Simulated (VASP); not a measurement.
All values below come from r2SCAN meta-GGA, VASP's PBE PAW potentials (set 64) (plane waves; VASP 6.6.1).

Gaps are without spin-orbit coupling.

**Question.** Order these relaxed crystals by band gap, smallest first: SrZn2As2, P-3m1 (164); MoTe2, P6_3/mmc (194); CuI, F-43m (216); AlN, F-43m (216).

**Answer.** SrZn2As2, P-3m1 (164) (0.72 eV), MoTe2, P6_3/mmc (194) (1.01 eV), CuI, F-43m (216) (1.69 eV), AlN, F-43m (216) (3.93 eV)
